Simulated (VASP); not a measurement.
# From one sheet to two: 1T-PtSe2 monolayer, part 2 of 5

Aim: relax 1T-PtSe2 monolayer, place its levels against the vacuum, then find how two sheets stack and bind.

VASP 6.6.1, plane waves and PAW; the level of theory is named at each step.

So far. Step 2 (A second relaxation): The start already met the threshold, so nothing moved.

### 3. Potential and states of the slab

Level of this step: PBE with D3(BJ); plane waves and PAW (Pt, Se) (VASP).

A static run writes the electrostatic potential without exchange and correlation (LVHAR), which is flat in the vacuum and gives the level to count from. The dipole correction cancels the field that unlike faces would set up across the vacuum.

Contents of INCAR:

```
SYSTEM = PtSe2
PREC = Normal
ENCUT = 350
EDIFF = 1E-06
NELM = 120
ISMEAR = 0
SIGMA = 0.03
LREAL = .FALSE.
ALGO = Fast
GGA = PE
IVDW = 12
NBANDS = 17
LASPH = .TRUE.
LORBIT = 11
LWAVE = .FALSE.
LCHARG = .TRUE.
IDIPOL = 3
LDIPOL = .TRUE.
DIPOL = 0.5 0.5 0.5
LVHAR = .TRUE.
LVACPOTAV = .TRUE.
NEDOS = 1500
LELF = .TRUE.
```

Contents of POSCAR:

```
PtSe2
1.0
    3.7028369166      0.0000000000      0.0000000000
   -1.8514184583      3.2067508358      0.0000000000
    0.0000000000      0.0000000000     22.0000000000
Pt Se
1 2
Direct
    0.0000000000      0.0000000000      0.5000000000
    0.3333333333      0.6666666667      0.4396979049
    0.6666666667      0.3333333333      0.5603020951
```

Contents of KPOINTS:

```
Automatic mesh
0
Gamma
9 9 1
0 0 0
```

Contents of KPOINTS_OPT:

```
Line mode
14
Line-mode
Reciprocal
  0.00000000   0.00000000   0.00000000 GAMMA
  0.50000000   0.00000000   0.00000000 M

  0.50000000   0.00000000   0.00000000 M
  0.33333333   0.33333333   0.00000000 K

  0.33333333   0.33333333   0.00000000 K
  0.00000000   0.00000000   0.00000000 GAMMA
```

PAW data sets: Pt and Se (PBE family, release 64).

The run is started by

```bash
mpirun -np 4 vasp_std
```

What it wrote:

```text
[banner, memory and clock lines left out]
running    4 mpi-ranks, on    1 nodes
 distrk:  each k-point on    4 cores,    1 groups
 distr:  one band on    1 cores,    4 groups

 POSCAR found type information on POSCAR PtSe
 POSCAR found :  2 types and       3 ions
 LDA part: xc-table for (Slater+PW92), standard interpolation
|                                                                             |
|           W    W    AA    RRRRR   N    N  II  N    N   GGGG   !!!           |
|           W    W   A  A   R    R  NN   N  II  NN   N  G    G  !!!           |
|           W    W  A    A  R    R  N N  N  II  N N  N  G       !!!           |
|           W WW W  AAAAAA  RRRRR   N  N N  II  N  N N  G  GGG   !            |
|           WW  WW  A    A  R   R   N   NN  II  N   NN  G    G                |
|           W    W  A    A  R    R  N    N  II  N    N   GGGG   !!!           |
|                                                                             |
|     The number of bands has been changed from the values supplied in        |
|     The orbitals not found in the WAVECAR file will be initialized with     |
|     random numbers, which is usually adequate. For correlated               |
|     calculations, however, you should redo the groundstate calculation.     |
|     I found NBANDS = 17. Now, NBANDS = 20.                                  |
|                                                                             |

 POSCAR, INCAR and KPOINTS ok, starting setup
 FFT: planning ... GRIDC
 FFT: planning ... GRID_SOFT
 FFT: planning ... GRID
 WAVECAR not read
 entering main loop
       N       E                     dE             d eps       ncg     rms          rms(c)
DAV:   1     0.138600536985E+03    0.13860E+03   -0.59999E+03   480   0.589E+02
DAV:   2    -0.150113261383E+01   -0.14010E+03   -0.13198E+03   664   0.140E+02
DAV:   3    -0.149061078336E+02   -0.13405E+02   -0.13292E+02   576   0.514E+01
DAV:   4    -0.151308084621E+02   -0.22470E+00   -0.22448E+00   596   0.766E+00
DAV:   5    -0.151345641679E+02   -0.37557E-02   -0.37555E-02   612   0.963E-01    0.124E+01
RMM:   6    -0.144904543990E+02    0.64411E+00   -0.38391E+00   540   0.955E+00    0.674E+00
RMM:   7    -0.143265914940E+02    0.16386E+00   -0.59134E-01   481   0.407E+00    0.319E+00
RMM:   8    -0.142849173814E+02    0.41674E-01   -0.64785E-02   573   0.156E+00    0.431E-01
RMM:   9    -0.142842984497E+02    0.61893E-03   -0.17439E-02   617   0.698E-01    0.181E-01
RMM:  10    -0.142843816942E+02   -0.83245E-04   -0.15639E-03   640   0.218E-01    0.155E-01
RMM:  11    -0.142846629731E+02   -0.28128E-03   -0.65161E-04   608   0.124E-01    0.174E-01
RMM:  12    -0.142843976109E+02    0.26536E-03   -0.85192E-04   617   0.155E-01    0.118E-01
RMM:  13    -0.142843988331E+02   -0.12222E-05   -0.46716E-05   625   0.371E-02    0.779E-02
RMM:  14    -0.142844128152E+02   -0.13982E-04   -0.15797E-05   619   0.202E-02    0.197E-02
RMM:  15    -0.142844835258E+02   -0.70711E-04   -0.55301E-05   636   0.334E-02    0.105E-01
RMM:  16    -0.142844903152E+02   -0.67894E-05   -0.69503E-06   595   0.130E-02    0.773E-02
RMM:  17    -0.142845113191E+02   -0.21004E-04   -0.10658E-05   636   0.131E-02    0.142E-02
RMM:  18    -0.142845293317E+02   -0.18013E-04   -0.36627E-06   568   0.748E-03    0.226E-03
RMM:  19    -0.142845409963E+02   -0.11665E-04   -0.49712E-07   508   0.291E-03    0.344E-03
RMM:  20    -0.142845482977E+02   -0.73014E-05   -0.33807E-07   481   0.195E-03    0.395E-04
RMM:  21    -0.142845517738E+02   -0.34761E-05   -0.93291E-08   389   0.117E-03    0.173E-03
RMM:  22    -0.142845525129E+02   -0.73915E-06   -0.30274E-08   364   0.103E-03
|                                                                             |
|           W    W    AA    RRRRR   N    N  II  N    N   GGGG   !!!           |
|           W    W   A  A   R    R  NN   N  II  NN   N  G    G  !!!           |
|           W    W  A    A  R    R  N N  N  II  N N  N  G       !!!           |
|           W WW W  AAAAAA  RRRRR   N  N N  II  N  N N  G  GGG   !            |
|           WW  WW  A    A  R   R   N   NN  II  N   NN  G    G                |
|           W    W  A    A  R    R  N    N  II  N    N   GGGG   !!!           |
|                                                                             |
|     Did not find any points to average over, which means that no vacuum     |
|     field-free region was found. Please increase the size of  your cell     |
|     in the dimension of the dipole correction to obtain accurate            |
|     workfunction values.                                                    |
|                                                                             |

   1 F= -.15182755E+02 E0= -.15182755E+02  d E =-.289208E-11
 Start KPOINTS_OPT (optional k-point list driver)
k-point batch [1-12\42]
       N       E                     dE             ncg
DAV:   1    -0.284188124709E+03   -0.27003E+04      488
DAV:   2    -0.187175297922E+04   -0.15876E+04      660
DAV:   3    -0.202784312346E+04   -0.15609E+03      612
DAV:   4    -0.203032372850E+04   -0.24806E+01      560
DAV:   5    -0.203037381675E+04   -0.50088E-01      632
DAV:   6    -0.203037527291E+04   -0.14562E-02      664
DAV:   7    -0.203037529649E+04   -0.23579E-04      656
DAV:   8    -0.203037529700E+04   -0.51159E-06      496
[...]
k-point batch [37-42\42]
       N       E                     dE             ncg
DAV:   1     0.256169905802E+04   -0.55219E+03      240
DAV:   2     0.177155849850E+04   -0.79014E+03      336
DAV:   3     0.168864524661E+04   -0.82913E+02      280
DAV:   4     0.168707309793E+04   -0.15721E+01      276
DAV:   5     0.168703906009E+04   -0.34038E-01      320
DAV:   6     0.168703831696E+04   -0.74313E-03      332
DAV:   7     0.168703830616E+04   -0.10807E-04      316
DAV:   8     0.168703830556E+04   -0.59151E-06      228
```

The job ended after 13 s (4 MPI ranks of Intel Xeon 6975P-C (Granite Rapids), shared host; peak memory 0.59 GiB).

From OUTCAR (step 3):

```text
The static configuration has the point symmetry D_3d.

 Found     12 irreducible k-points:

   k-points           NKPTS =     12   k-points in BZ     NKDIM =     12   number of bands    NBANDS=     20

   NELECT =      22.0000    total number of electrons

 E-fermi :  -2.9284

 k-point     1 :       0.0000    0.0000    0.0000
  band No.  band energies     occupation
    ...
      7      -5.9512      2.00000
      8      -4.3802      2.00000
      9      -3.7515      2.00000
     10      -3.0607      2.00000
     11      -3.0607      2.00000
     12      -0.1028      0.00000
     13      -0.1028      0.00000
     14       1.4414      0.00000
     15       2.1497      0.00000
     16       2.5313      0.00000
    ...

 k-point     2 :       0.1111    0.0000    0.0000
  band No.  band energies     occupation
    ...
      7      -6.0413      2.00000
      8      -4.7685      2.00000
      9      -3.5321      2.00000
     10      -3.1660      2.00000
     11      -3.0646      2.00000
     12      -0.8919      0.00000
     13      -0.2883      0.00000
     14       1.8651      0.00000
     15       2.3555      0.00000
     16       2.8587      0.00000
    ...

 Edisp (eV)   -0.89820

  Total      -0.00754    -0.00754    -0.08291    -0.00000    -0.00000    -0.00000
  in kB      -0.04623    -0.04623    -0.50851    -0.00000    -0.00000    -0.00000
  external pressure =       -0.20 kB  Pullay stress =        0.00 kB

 POSITION                                       TOTAL-FORCE (eV/Angst)
 -----------------------------------------------------------------------------------
      0.00000      0.00000     11.00000        -0.000000      0.000000     -0.000000
     -0.00000      2.13783      9.67335        -0.000000     -0.000000     -0.002462
      1.85142      1.06892     12.32665         0.000000      0.000000      0.002462
 -----------------------------------------------------------------------------------
    total drift:                                0.000000      0.000000      0.000000

  FREE ENERGIE OF THE ION-ELECTRON SYSTEM (eV)
  ---------------------------------------------------
  free  energy   TOTEN  =       -15.1827546521 eV

  energy  without entropy=      -15.1827546521  energy(sigma->0) =      -15.18275465

 vacuum level on the upper side and lower side of the slab         2.584         2.584

[... 9 parts as in an earlier step ...]

[... 5 further parts left out ...]
```

Numbers from this step:

```yaml
fermi_energy: -2.928 eV
least_gap_on_mesh_and_path: 1.340 eV
least_direct_gap_on_mesh_and_path: 1.574 eV
vacuum_levels: 2.584, 2.584 eV
ionisation_potentials_of_the_upper_and_lower_face: 5.640, 5.640 eV
electron_affinities_of_the_upper_and_lower_face: 4.301, 4.301 eV
```

Electronic bands along the path, in eV, zero at the valence-band top; v1 is the highest filled band, c1 the lowest empty one:

| point | v4 | v3 | v2 | v1 | c1 | c2 | c3 | c4 |
| --- | --- | --- | --- | --- | --- | --- | --- | --- |
| Γ | -1.32 | -0.69 | 0.00 | 0.00 | 2.95 | 2.95 | 4.50 | 5.21 |
| 0.46 of the way | -2.23 | -0.50 | -0.28 | -0.27 | 1.34 | 2.54 | 5.62 | 5.81 |
| M | -2.32 | -1.97 | -1.80 | -1.49 | 2.40 | 2.69 | 4.65 | 6.14 |
| 0.46 of the way | -2.36 | -2.34 | -1.28 | -1.03 | 1.96 | 2.25 | 5.34 | 7.13 |
| K | -2.55 | -2.33 | -0.99 | -0.99 | 1.76 | 1.76 | 6.02 | 8.09 |
| 0.46 of the way | -2.28 | -1.10 | -0.86 | -0.13 | 1.63 | 1.93 | 6.21 | 6.32 |
| Γ | -1.32 | -0.69 | 0.00 | 0.00 | 2.95 | 2.95 | 4.50 | 5.21 |

Of the projections kept (Pt, Se), the largest for each band there; the rest of the weight can lie on other orbitals:

| point | v4 | v3 | v2 | v1 | c1 | c2 | c3 | c4 |
| --- | --- | --- | --- | --- | --- | --- | --- | --- |
| Γ | Pt 0.79 | Se 0.98 | Se 0.90 | Se 0.90 | Se 0.61 | Se 0.61 | Se 0.58 | Se 0.66 |
| M | Pt 1.00 | Pt 0.90 | Se 0.80 | Se 0.88 | Pt 0.51 | Se 0.59 | Pt 0.61 | Se 0.63 |
| K | Pt 0.98 | Se 0.77 | Pt 0.71 | Pt 0.71 | Se 0.51 | Se 0.51 | Pt 0.55 | Se 0.58 |
| Γ | Pt 0.79 | Se 0.98 | Se 0.90 | Se 0.90 | Se 0.61 | Se 0.61 | Se 0.58 | Se 0.66 |

Zero at the Fermi level. Table of planar average of the electrostatic potential by height:

| height (Å) | planar average of the electrostatic potential (eV) |
| --- | --- |
| 0.0 | 5.51 |
| 0.5 | 5.51 |
| 1.0 | 5.51 |
| 1.5 | 5.51 |
| 2.0 | 5.51 |
| 2.5 | 5.51 |
| 3.0 | 5.51 |
| 3.5 | 5.51 |
| 4.0 | 5.51 |
| 4.5 | 5.51 |
| 5.0 | 5.51 |
| 5.5 | 5.51 |
| 6.0 | 5.51 |
| 6.5 | 5.51 |
| 7.0 | 5.49 |
| 7.5 | 5.43 |
| 8.0 | 5.18 |
| 8.5 | 4.10 |
| 9.0 | -0.867 |
| 9.5 | -6.79 |
| 10.0 | -8.01 |
| 10.5 | -8.81 |
| 11.0 | -11.2 |
| 11.5 | -8.81 |
| 12.0 | -8.01 |
| 12.5 | -6.79 |
| 13.0 | -0.867 |
| 13.5 | 4.10 |
| 14.0 | 5.18 |
| 14.5 | 5.43 |
| 15.0 | 5.49 |
| 15.5 | 5.51 |
| 16.0 | 5.51 |
| 16.5 | 5.51 |
| 17.0 | 5.51 |
| 17.5 | 5.51 |
| 18.0 | 5.51 |
| 18.5 | 5.51 |
| 19.0 | 5.51 |
| 19.5 | 5.51 |
| 20.0 | 5.51 |
| 20.5 | 5.51 |
| 21.0 | 5.51 |
| 21.5 | 5.51 |

Density of states in the PAW spheres, an atom over height of the layer and energy from the Fermi level.

Ten even steps from '_' (0.00 states/eV) to '@' (3.91 states/eV), each cell a mean:
```
______
______
::::::
..::..
__..__
..--..
__..__
..@@..
__::__
__--__
__==__
..++..
__::__
..==..
..##..
__--__
__..__
______
______
______
______
______
```
Columns: height of the layer (Å) from 9.7 to 12.3; rows upwards: energy from the Fermi level (eV) from -7.9 to 0.5.

ELF in the ca plane at fractional y = 0.000, with atoms of Pt within 0.2 Å of it. It is the smooth field of the valence electrons, not physical close to the nuclei.

Ten even steps from '0' (0.00) to '9' (0.73), each cell a mean:
```
00000000000000000001353001442100000000000000
00000000000000000012344223443210000000100000
00000000001000001345654444566532100000000000
00000000001000024688875334788875210000000000
00000000000000135899985224799997410000000000
00000000000000125799985324789986310000000000
00000000000000012467765434677653100004000000
00000000000000000123444434444321000000000000
00000000001000000001343102442100000000000000
00000000000000000001352011542000000000000000
```
Columns run along c (16.0 Å, from fractional 0.11 to 0.83 of the cell), rows up along a (3.7 Å). Atoms in or near the plane, at fractional coordinates: Pt at (0.50, 0.00).

Valence density in the ca plane at fractional y = 0.000, with atoms of Pt within 0.2 Å of it. It is the smooth field of the valence electrons, not physical close to the nuclei.

Ten steps, logarithmic in the rise over the least value, from '0' (0.0 e/Å³) to '9' (3.4 e/Å³), each cell a mean:
```
00000000000000000012358999853210000000000000
00000000000000000012356888653210000000000000
00000000000000000123445666544321000000000000
00000000000000000134454444454431000000000000
00000000000000001234554434455432100000000000
00000000000000001234554444455432100000000000
00000000000000000123445555544321000000000000
00000000000000000123346777643211000000000000
00000000000000000012357898753210000000000000
00000000000000000012368999863210000000000000
```
Columns run along c (16.0 Å, from fractional 0.11 to 0.83 of the cell), rows up along a (3.7 Å). Atoms in or near the plane, at fractional coordinates: Pt at (0.50, 0.00).

The map of layer states is cut here 0.5 eV above the Fermi level, so it leaves out the states above that.

The vacuum level lies 5.64 eV above the highest filled level at the upper face; both faces agree, as the slab has next to no dipole.

The program found no field-free point at its default tolerance, but its printed level agrees with the flat part of the planar average.

### 4. The slab in a field, field -0.1

A field across the slab, with the atoms held, gives the electronic response: the dipole changes linearly with the field, and the energy has a linear term from the slab's own dipole and a quadratic one from its polarisability.

Edit INCAR of step 3 so:

```diff
@@ -15,3 +15,4 @@
 LWAVE = .FALSE.
-LCHARG = .TRUE.
+LCHARG = .FALSE.
+KPAR = 4
 IDIPOL = 3
@@ -19,5 +20,2 @@
 DIPOL = 0.5 0.5 0.5
-LVHAR = .TRUE.
-LVACPOTAV = .TRUE.
-NEDOS = 1500
-LELF = .TRUE.
+EFIELD = -0.1
```

POSCAR is that of step 3.

KPOINTS is that of step 3.

The run is started by

```bash
mpirun -np 4 vasp_std
```

What it wrote:

```text
[... set-up lines as in an earlier step ...]
 entering main loop
       N       E                     dE             d eps       ncg     rms          rms(c)
DAV:   1     0.146307276057E+03    0.14631E+03   -0.60853E+03   408   0.693E+02
DAV:   2    -0.331603426983E+00   -0.14664E+03   -0.13965E+03   609   0.155E+02
DAV:   3    -0.149122334112E+02   -0.14581E+02   -0.14493E+02   515   0.602E+01
DAV:   4    -0.151437593335E+02   -0.23153E+00   -0.23110E+00   533   0.875E+00
DAV:   5    -0.151477671830E+02   -0.40078E-02   -0.40062E-02   566   0.108E+00    0.124E+01
RMM:   6    -0.144841497768E+02    0.66362E+00   -0.42456E+00   461   0.116E+01    0.672E+00
RMM:   7    -0.143255707270E+02    0.15858E+00   -0.62135E-01   418   0.493E+00    0.316E+00
RMM:   8    -0.142876341513E+02    0.37937E-01   -0.66215E-02   494   0.177E+00    0.480E-01
RMM:   9    -0.142860196809E+02    0.16145E-02   -0.17918E-02   503   0.787E-01    0.184E-01
RMM:  10    -0.142859182153E+02    0.10147E-03   -0.25070E-03   532   0.281E-01    0.130E-01
RMM:  11    -0.142860182226E+02   -0.10001E-03   -0.74870E-04   496   0.176E-01    0.562E-02
RMM:  12    -0.142859961549E+02    0.22068E-04   -0.27638E-04   515   0.982E-02    0.128E-02
RMM:  13    -0.142860375134E+02   -0.41358E-04   -0.93123E-05   521   0.483E-02    0.135E-02
RMM:  14    -0.142860506709E+02   -0.13158E-04   -0.20886E-05   534   0.227E-02    0.461E-03
RMM:  15    -0.142861104853E+02   -0.59814E-04   -0.85236E-06   483   0.142E-02    0.207E-03
RMM:  16    -0.142861307889E+02   -0.20304E-04   -0.41590E-06   405   0.777E-03    0.177E-03
RMM:  17    -0.142861604923E+02   -0.29703E-04   -0.29218E-06   408   0.600E-03    0.828E-04
RMM:  18    -0.142861655414E+02   -0.50490E-05   -0.35926E-07   334   0.275E-03    0.515E-04
RMM:  19    -0.142861723890E+02   -0.68477E-05   -0.24449E-07   313   0.205E-03    0.323E-04
RMM:  20    -0.142861733769E+02   -0.98787E-06   -0.88199E-08   230   0.138E-03
   1 F= -.15184376E+02 E0= -.15184376E+02  d E =-.632536E-22
```

It took 6.2 s on 4 MPI ranks; peak memory 0.78 GiB; 22 s of CPU time.

From OUTCAR (step 4):

```text
The static configuration has the point symmetry D_3d.

 Found     12 irreducible k-points:

   NELECT =      22.0000    total number of electrons

 dipolmoment           0.000000      0.000000     -0.032345 electrons x Angstroem

 E-fermi :  -2.8629

 k-point     1 :       0.0000    0.0000    0.0000
  band No.  band energies     occupation
    ...
      7      -5.9519      2.00000
      8      -4.3810      2.00000
      9      -3.7521      2.00000
     10      -3.0613      2.00000
     11      -3.0613      2.00000
     12      -0.1034      0.00000
     13      -0.1034      0.00000
     14       1.4052      0.00000
     15       2.0954      0.00000
     16       2.4283      0.00000
    ...

 k-point     2 :       0.1111    0.0000    0.0000
  band No.  band energies     occupation
    ...
      7      -6.0419      2.00000
      8      -4.7692      2.00000
      9      -3.5330      2.00000
     10      -3.1665      2.00000
     11      -3.0652      2.00000
     12      -0.8926      0.00000
     13      -0.2889      0.00000
     14       1.7937      0.00000
     15       2.3460      0.00000
     16       2.7355      0.00000
    ...

 Edisp (eV)   -0.89820

  Total      -0.00648    -0.00648    -0.08489     0.00000     0.00000     0.00000
  in kB      -0.03975    -0.03975    -0.52065     0.00000     0.00000     0.00000
  external pressure =       -0.20 kB  Pullay stress =        0.00 kB

 POSITION                                       TOTAL-FORCE (eV/Angst)
 -----------------------------------------------------------------------------------
      0.00000      0.00000     11.00000        -0.000000      0.000000     -0.000373
     -0.00000      2.13783      9.67335         0.000000     -0.000000     -0.002458
      1.85142      1.06892     12.32665         0.000000     -0.000000      0.002832
 -----------------------------------------------------------------------------------
    total drift:                               -0.000000     -0.000000     -0.000154

  FREE ENERGIE OF THE ION-ELECTRON SYSTEM (eV)
  ---------------------------------------------------
  free  energy   TOTEN  =       -15.1843755161 eV

  energy  without entropy=      -15.1843755161  energy(sigma->0) =      -15.18437552

 vacuum level on the upper side and lower side of the slab         3.265         1.675

 total charge
# of ion       s       p       d       tot
------------------------------------------
    1        0.677   0.701   7.996   9.374
    2        1.476   2.252   0.057   3.785
    3        1.478   2.248   0.057   3.782
--------------------------------------------------
tot          3.631   5.201   8.109  16.941

[... 8 parts as in an earlier step ...]

[... 5 further parts left out ...]
```

This step gave:

```yaml
electronic_cycles: 20
fermi_energy: -2.863 eV
dipole_moment: 0, 0, -0.03234 e·Å
```

VASP counts the dipole in electrons times Å, so a positive number points the physical dipole along −c. A positive EFIELD is likewise a physical field along −c.

Energy at zero smearing: -15.18438 eV.

[end of part 2 of 5]

[Lines on the potential files, build, host, timing and source positions are cut from VASP's logs without a mark.]

[Logs are printed without paths, hosts, clocks, repeated set-up lines and the standing remarks that a program may print on its own settings, such as how far it seeks lower states.]

[Hosts, paths, dates, database ids (printed as entryN), source tags and the programs' standing remarks are cut or masked in the printed files.]

[Runs that stopped without an error message from VASP are left out.]

[In band tables of VASP the shares of atoms and orbitals are scaled to a sum of 1 inside the atoms' spheres.]
